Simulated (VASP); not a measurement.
Input:

```
CELL_PARAMETERS angstrom
      4.12000     0.00000     0.00000
      0.00000     4.12000     0.00000
      0.00000     0.00000     4.12000
ATOMIC_POSITIONS crystal
  Cs 0.02913 0.01214 0.00000
  Cl 0.50000 0.50000 0.50000
```

Level of theory: PBE GGA, VASP's PBE PAW potentials (set 64) (plane waves; VASP). Numerical set-up: 400 eV cut-off, 5×5×5 Γ-centred mesh, Gaussian smearing of 0.050 eV, potentials Cs_sv Cl.

Q: The ions are relaxed. Which structure does the run end with?

A: 
```
CELL_PARAMETERS angstrom
      4.12000     0.00000     0.00000
      0.00000     4.12000     0.00000
      0.00000     0.00000     4.12000
ATOMIC_POSITIONS crystal
  Cs 0.01454 0.00584 0.00000
  Cl 0.51458 0.50630 0.50000
```
Space group Pm-3m (221), at a tolerance of 0.03 Å.

Q: How much energy does the relaxation gain?

A: The energy (σ→0) changes by -3.7 meV/atom, in 5 ionic steps.

| step | E(σ→0) (eV) | max force (eV/Å) | pressure (GPa) | volume (Å³) |
|---|---|---|---|---|
| 1 | -6.5183 | 0.116 | 1.15 | 69.93 |
| 2 | -6.5195 | 0.105 | 1.15 | 69.93 |
| 3 | -6.5226 | 0.075 | 1.11 | 69.93 |
| 4 | -6.5256 | 0.016 | 1.07 | 69.93 |
| 5 | -6.5258 | 0.002 | 1.07 | 69.93 |

The compound is CsCl in the CsCl type structure. In the starting cell atoms are displaced from their ideal sites. This run relaxes the ions in a fixed cell. Symmetry was kept, so distortions that lower it aren't found.
